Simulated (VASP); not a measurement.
Method: PBEsol GGA, VASP's PBE PAW potentials (set 64) (plane waves; VASP).

VASP input:

**KPOINTS**
```
Automatic mesh
0
Gamma
5 5 5
0 0 0
```

**INCAR**
```
! general
SYSTEM  = PtAs2
PREC    = Accurate
ENCUT   = 300
LREAL   = .False.   ! projection in real space or not
LASPH   = .True.   ! aspherical one-centre terms

! electronic loop
EDIFF   = 1E-6   ! SCF stop (eV)
NELM    = 100   ! most electronic steps
ALGO    = Normal   ! blocked Davidson
LMAXMIX = 6

! smearing
ISMEAR  = 0
SIGMA   = 0.02

! functional
GGA     = PS   ! PBEsol

! ions
IBRION  = 2   ! conjugate gradients
NSW     = 50   ! most ionic steps
ISIF    = 3
EDIFFG  = -0.01
PSTRESS = -20   ! kbar

! output
LWAVE   = .False.
LCHARG  = .False.
```

POSCAR:
```
PtAs2
1
    5.9455230000     0.0000000000     0.0000000000
    0.0000000000     5.9455230000     0.0000000000
    0.0000000000     0.0000000000     5.9455230000
As Pt
8 4
Direct
  0.6170000000   0.8830000000   0.1170000000
  0.1170000000   0.6170000000   0.8830000000
  0.6170000000   0.6170000000   0.6170000000
  0.3830000000   0.3830000000   0.3830000000
  0.8830000000   0.1170000000   0.6170000000
  0.8830000000   0.3830000000   0.1170000000
  0.1170000000   0.8830000000   0.3830000000
  0.3830000000   0.1170000000   0.8830000000
  0.0000000000   0.5000000000   0.5000000000
  0.5000000000   0.0000000000   0.5000000000
  0.0000000000   0.0000000000   0.0000000000
  0.5000000000   0.5000000000   0.0000000000
```

POTCAR, in this order: As Pt (PBE.64 set). Program: vasp_std.

At this cut-off the stress carries a Pulay error, which pulls relaxed volumes low. Energy and stress use the plane-wave basis of the starting cell.

Estimate the energy per atom (σ→0), volume per atom.

| Item | Result |
|---|---|
| energy per atom (σ→0) | -605.8 kJ/mol of atoms |
| volume per atom | 18.07 Å³/atom |

File OSZICAR:
```
...
DAV:   3    -0.753750706608E+02    0.12152E+00   -0.37719E-01  1120   0.370E+00    0.961E-01
DAV:   4    -0.753492462930E+02    0.25824E-01   -0.19763E-01  1128   0.135E+00    0.413E-01
DAV:   5    -0.753451073538E+02    0.41389E-02   -0.27368E-02  1160   0.912E-01    0.272E-01
DAV:   6    -0.753455888838E+02   -0.48153E-03   -0.24802E-03  1192   0.246E-01    0.878E-02
DAV:   7    -0.753455793851E+02    0.94986E-05   -0.46093E-04  1248   0.132E-01    0.222E-02
DAV:   8    -0.753455693151E+02    0.10070E-04   -0.72269E-05  1176   0.491E-02    0.713E-03
DAV:   9    -0.753455701226E+02   -0.80752E-06   -0.58221E-06  1152   0.807E-03
   3 F= -.78052468E+02 E0= -.78052468E+02  d E =-.982731E-01
```

The structure is a typed PtAs2 crystal. This run relaxes it under an external pressure of -2 GPa, so F and E0 in the last line of OSZICAR are enthalpies that include the PV term. The energy in the table leaves that term out. Symmetry was kept, so distortions that lower it aren't found. The run is one of a series of settings (EDIFFG = -0.01, IBRION = 2, ISIF = 3, NSW = 50, PSTRESS = -20 against the base run), some of them coarse on purpose.
